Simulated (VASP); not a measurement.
Output of a VASP run:

OUTCAR:
```
 ion  position               nearest neighbor table
   1  0.029  0.000  0.700-  11 1.87  12 1.94  12 1.94   2 3.00   2 3.00   3 3.04   3 3.04
   2  0.493  0.500  0.682-  11 1.94  11 1.94  12 2.01  13 2.08   1 3.00   1 3.00
   3  0.002  0.500  0.613-  14 1.99  14 1.99  13 2.00  12 2.06   1 3.04   1 3.04
   4  0.497  0.000  0.582-  13 2.00  13 2.00  15 2.02  14 2.03
   5  0.001  0.000  0.517-  16 2.01  16 2.01  15 2.02  14 2.02
   6  0.501  0.500  0.483-  15 2.01  15 2.01  16 2.02  17 2.02
   7  0.997  0.500  0.418-  18 2.00  18 2.00  16 2.02  17 2.03
   8  0.502  0.000  0.387-  17 1.99  17 1.99  18 2.00  19 2.06  10 3.04  10 3.04
   9  0.993  0.000  0.318-  20 1.94  20 1.94  19 2.01  18 2.08  10 3.00  10 3.00
  10  0.529  0.500  0.300-  20 1.87  19 1.94  19 1.94   9 3.00   9 3.00   8 3.04   8 3.04
  11  0.377  0.000  0.710-   1 1.87   2 1.94   2 1.94
  12  0.872  0.500  0.679-   1 1.94   1 1.94   2 2.01   3 2.06
  13  0.378  0.500  0.614-   4 2.00   4 2.00   3 2.00   2 2.08
  14  0.879  0.000  0.582-   3 1.99   3 1.99   5 2.02   4 2.03
  15  0.382  0.000  0.516-   6 2.01   6 2.01   5 2.02   4 2.02
  16  0.882  0.500  0.484-   5 2.01   5 2.01   6 2.02   7 2.02
  17  0.379  0.500  0.418-   8 1.99   8 1.99   6 2.02   7 2.03
  18  0.878  0.000  0.386-   7 2.00   7 2.00   8 2.00   9 2.08
  19  0.372  0.000  0.321-  10 1.94  10 1.94   9 2.01   8 2.06
  20  0.877  0.500  0.290-  10 1.87   9 1.94   9 1.94
  LATTYP: Found a simple orthorhombic cell.
 ALAT       =     3.2876390015
 B/A-ratio  =     1.6123161817
 C/A-ratio  =     8.9455119999
 Subroutine PRICEL returns:
 Original cell was already a primitive cell.
 Subroutine GETGRP returns: Found  4 space group operations
The static configuration has the point symmetry C_1h.
 The point group associated with its full space group is C_2v.
The dynamic configuration has the point symmetry C_1h.
 Subroutine INISYM returns: Found  4 space group operations
 Subroutine IBZKPT returns following result:
 Found     12 irreducible k-points:

 Following reciprocal coordinates:
            Coordinates               Weight
  0.000000  0.000000  0.000000      1.000000
  0.250000  0.000000  0.000000      2.000000
  0.500000  0.000000  0.000000      1.000000
  0.000000  0.166667  0.000000      2.000000
  0.250000  0.166667  0.000000      4.000000
  0.500000  0.166667  0.000000      2.000000
  0.000000  0.333333  0.000000      2.000000
  0.250000  0.333333  0.000000      4.000000
  0.500000  0.333333  0.000000      2.000000
  0.000000  0.500000  0.000000      1.000000
  0.250000  0.500000  0.000000      2.000000
  0.500000  0.500000  0.000000      1.000000
   k-points           NKPTS =     12   k-points in BZ     NKDIM =     12   number of bands    NBANDS=    108
   number of dos      NEDOS =    301   number of ions     NIONS =     20
   total plane-waves  NPLWV =  80640
   dimension x,y,z NGX =    28 NGY =   18 NGZ =  160
   dimension x,y,z NGXF=    56 NGYF=   36 NGZF=  320
   ions per type =              10  10
   PREC   = normal    normal or accurate (medium, high low for compatibility)
   ISTART =      0    job   : 0-new  1-cont  2-samecut
   ICHARG =      2    charge: 1-file 2-atom 10-const
   ISPIN  =      1    spin polarized calculation?
   LNONCOLLINEAR =      F non collinear calculations
   LSORBIT =      F    spin-orbit coupling
   INIWAV =      1    electr: 0-lowe 1-rand  2-diag
   ENCUT  =  450.0 eV  33.07 Ry    5.75 a.u.   9.17  5.69 50.87*2*pi/ulx,y,z
   NELM   =    100;   NELMIN=  4; NELMDL= -5     # of ELM steps
   EDIFF  = 0.1E-04   stopping-criterion for ELM
   LREAL  =      T    real-space projection
   NLSPLINE    = F    spline interpolate recip. space projectors
   LMAXMIX     =    4 max onsite mixed and CHGCAR
   VOSKOWN=      0    Vosko Wilk Nusair interpolation
   EDIFFG = -.3E-01   stopping-criterion for IOM
   NSW    =    120    number of steps for IOM
   NBLOCK =      1;   KBLOCK =    120    inner block; outer block
   IBRION =      2    ionic relax: 0-MD 1-quasi-New 2-CG
   NFREE  =      1    steps in history (QN), initial steepest desc. (CG)
   ISIF   =      2    stress and relaxation
   ISYM   =      2    0-nonsym 1-usesym 2-fastsym
   TEIN   =    0.0    initial temperature
   TEBEG  =    0.0;   TEEND  =   0.0 temperature during run
   SMASS  =  -3.00    Nose mass-parameter (am)
   PSTRESS=    0.0 pullay stress
...
```

**OSZICAR**
```
...
DAV:   6    -0.874972490101E+02   -0.98903E-05   -0.12402E-04  2840   0.830E-02    0.137E-02
DAV:   7    -0.874972495755E+02   -0.56544E-06   -0.77797E-06  1724   0.304E-02
  13 F= -.87497250E+02 E0= -.87497250E+02  d E =-.284054E-02
       N       E                     dE             d eps       ncg     rms          rms(c)
DAV:   1    -0.874966870956E+02    0.56191E-03   -0.44314E-01  2592   0.238E+00    0.821E-02
DAV:   2    -0.874973338114E+02   -0.64672E-03   -0.68280E-03  2792   0.321E-01    0.459E-02
DAV:   3    -0.874973295825E+02    0.42289E-05   -0.12008E-04  3040   0.107E-01    0.326E-02
DAV:   4    -0.874973232766E+02    0.63059E-05   -0.16112E-05  1936   0.647E-02
  14 F= -.87497323E+02 E0= -.87497323E+02  d E =-.291424E-02
       N       E                     dE             d eps       ncg     rms          rms(c)
DAV:   1    -0.874975698480E+02   -0.24027E-03   -0.11344E+00  2608   0.367E+00    0.117E-01
DAV:   2    -0.874985065501E+02   -0.93670E-03   -0.10507E-02  2844   0.535E-01    0.834E-02
DAV:   3    -0.874985330442E+02   -0.26494E-04   -0.56774E-04  2872   0.227E-01    0.539E-02
DAV:   4    -0.874985204856E+02    0.12559E-04   -0.60106E-05  3000   0.141E-01    0.325E-02
DAV:   5    -0.874985192665E+02    0.12190E-05   -0.53391E-05  2716   0.840E-02
  15 F= -.87498519E+02 E0= -.87498519E+02  d E =-.119599E-02
       N       E                     dE             d eps       ncg     rms          rms(c)
DAV:   1    -0.874981605726E+02    0.35991E-03   -0.92551E-01  2616   0.332E+00    0.109E-01
DAV:   2    -0.874989240395E+02   -0.76347E-03   -0.85987E-03  2908   0.491E-01    0.762E-02
DAV:   3    -0.874989467425E+02   -0.22703E-04   -0.46621E-04  2884   0.214E-01    0.476E-02
DAV:   4    -0.874989394047E+02    0.73378E-05   -0.48523E-05  2776   0.131E-01
  16 F= -.87498939E+02 E0= -.87498939E+02  d E =-.161613E-02
       N       E                     dE             d eps       ncg     rms          rms(c)
DAV:   1    -0.874980920902E+02    0.85465E-03   -0.83480E-01  2600   0.320E+00    0.143E-01
DAV:   2    -0.874994353205E+02   -0.13432E-02   -0.14632E-02  2872   0.613E-01    0.795E-02
DAV:   3    -0.874994479896E+02   -0.12669E-04   -0.57211E-04  2984   0.213E-01    0.644E-02
DAV:   4    -0.874994393779E+02    0.86116E-05   -0.73167E-05  3120   0.138E-01
  17 F= -.87499439E+02 E0= -.87499439E+02  d E =-.499973E-03
       N       E                     dE             d eps       ncg     rms          rms(c)
DAV:   1    -0.874994293293E+02    0.18660E-04   -0.21338E-03  2888   0.219E-01    0.109E-02
DAV:   2    -0.874994476845E+02   -0.18355E-04   -0.18389E-04  2920   0.807E-02    0.108E-02
DAV:   3    -0.874994481560E+02   -0.47153E-06   -0.69470E-06  1728   0.283E-02    0.696E-03
DAV:   4    -0.874994487206E+02   -0.56451E-06   -0.11518E-06  1668   0.122E-02
  18 F= -.87499449E+02 E0= -.87499449E+02  d E =-.509316E-03
       N       E                     dE             d eps       ncg     rms          rms(c)
DAV:   1    -0.874990637278E+02    0.38443E-03   -0.48937E-01  2624   0.246E+00    0.993E-02
DAV:   2    -0.874997084128E+02   -0.64469E-03   -0.71597E-03  2772   0.378E-01    0.783E-02
DAV:   3    -0.874997192546E+02   -0.10842E-04   -0.21583E-04  3088   0.155E-01    0.477E-02
DAV:   4    -0.874997179866E+02    0.12680E-05   -0.33005E-05  2408   0.116E-01
  19 F= -.87499718E+02 E0= -.87499718E+02  d E =-.269266E-03
```

**OUTCAR**
```
------------------------ aborting loop because EDIFF is reached ----------------------------------------
  FORCE on cell =-STRESS in cart. coord.  units (eV):
  Direction    XX          YY          ZZ          XY          YZ          ZX
  --------------------------------------------------------------------------------------
  Total        1.1089599      1.1494386     -1.8231538      0.0000000      0.0000000      0.0000000
  in kB        3.4667191      3.5932595     -5.6993602      0.0000000      0.0000000      0.0000000
  external PRESSURE =       0.4535395 kB  Pullay stress =       0.0000000 kB
  volume of cell :      512.52
      direct lattice vectors                 reciprocal lattice vectors
     5.300713562  0.000000000  0.000000000     0.188653846  0.000000000  0.000000000
     0.000000000  3.287639002  0.000000000     0.000000000  0.304169649  0.000000000
     0.000000000  0.000000000 29.409614139     0.000000000  0.000000000  0.034002486
 POSITION                                       TOTAL-FORCE (eV/Angst)
 -----------------------------------------------------------------------------------
      0.18297      0.00000     20.52495        -0.006476      0.000000      0.002823
      2.63650      1.64382     20.05216         0.012180      0.000000     -0.009356
      0.00339      1.64382     17.95747        -0.002202      0.000000      0.002433
      2.62159      0.00000     17.11737        -0.003692      0.000000      0.007314
      5.28970      0.00000     15.15248        -0.010424      0.000000      0.009381
      2.63934      1.64382     14.25714        -0.010424      0.000000     -0.009381
      5.27194      1.64382     12.29224        -0.003692      0.000000     -0.007314
      2.65375      0.00000     11.45214        -0.002202      0.000000     -0.002433
      5.28685      0.00000      9.35746         0.012180      0.000000      0.009356
      2.83333      1.64382      8.88466        -0.006476      0.000000     -0.002823
      2.01971      0.00000     20.87452         0.002123      0.000000     -0.008336
      4.64044      1.64382     19.91283         0.003262      0.000000     -0.009976
      1.99590      1.64382     18.05346         0.010676      0.000000     -0.007137
      4.63824      0.00000     17.06118         0.006262      0.000000     -0.004884
      1.99806      0.00000     15.19912        -0.011707      0.000000     -0.022459
      4.64842      1.64382     14.21049        -0.011707      0.000000      0.022459
      1.98789      1.64382     12.34844         0.006262      0.000000      0.004884
      4.64626      0.00000     11.35615         0.010676      0.000000      0.007137
      1.99009      0.00000      9.49678         0.003262      0.000000      0.009976
      4.67007      1.64382      8.53509         0.002123      0.000000      0.008336
 -----------------------------------------------------------------------------------
    total drift:                               -0.008343      0.000000     -0.000345
  FREE ENERGIE OF THE ION-ELECTRON SYSTEM (eV)
  ---------------------------------------------------
  free  energy   TOTEN  =       -87.4997179866 eV

  energy  without entropy=      -87.4997179866  energy(sigma->0) =      -87.49971799

 reached required accuracy - stopping structural energy minimisation
```
(Selected blocks of OUTCAR.)

File POSCAR:
```
ZnO(100) slab
1
    5.3007135617     0.0000000000     0.0000000000
    0.0000000000     3.2876390015     0.0000000000
    0.0000000000     0.0000000000    29.4096141393
Zn O
10 10
Direct
  0.0291059406   0.0000000000   0.6997404593
  0.4925961331   0.5000000000   0.6816383251
  0.0015673161   0.5000000000   0.6127987450
  0.4970714167   0.0000000000   0.5816306137
  0.0010963158   0.0000000000   0.5165624452
  0.5010963158   0.5000000000   0.4834375548
  0.9970714167   0.5000000000   0.4183693863
  0.5015673161   0.0000000000   0.3872012550
  0.9925961331   0.0000000000   0.3183616749
  0.5291059406   0.5000000000   0.3002595407
  0.3770002752   0.0000000000   0.7098731942
  0.8722105345   0.5000000000   0.6786828111
  0.3784936878   0.5000000000   0.6137953785
  0.8791767746   0.0000000000   0.5816403348
  0.3816816055   0.0000000000   0.5161477845
  0.8816816055   0.5000000000   0.4838522155
  0.3791767746   0.5000000000   0.4183596652
  0.8784936878   0.0000000000   0.3862046215
  0.3722105345   0.0000000000   0.3213171889
  0.8770002752   0.5000000000   0.2901268058
```

Q: Reconstruct the remaining input files.

A: One answer among several that fit: the input of the run itself, PBE GGA, plane waves, VASP's PBE PAW potentials (set 64).

KPOINTS:
```
Regular mesh
0
Gamma
4 6 1
```

**INCAR**
```
SYSTEM = ZnO(100) slab
PREC = Normal; ENCUT = 450; LREAL = Auto
LASPH = .True.
EDIFF = 1E-5; NELM = 100; NELMIN = 4
ALGO = Normal; LMAXMIX = 4
ISMEAR = 0; SIGMA = 0.05
GGA = PE
IBRION = 2; NSW = 120; ISIF = 2
EDIFFG = -0.03
LWAVE = .True.; LCHARG = .False.
DIPOL = 0.5 0.5 0.5
LDIPOL = .True.; IDIPOL = 3
```

POTCAR, in this order: Zn O (PBE.64 set). Program: vasp_std.

At this cut-off the stress carries a Pulay error, which pulls relaxed volumes low.

The cell is a thin slab with vacuum, built from ZnO (wurtzite): (100) face.
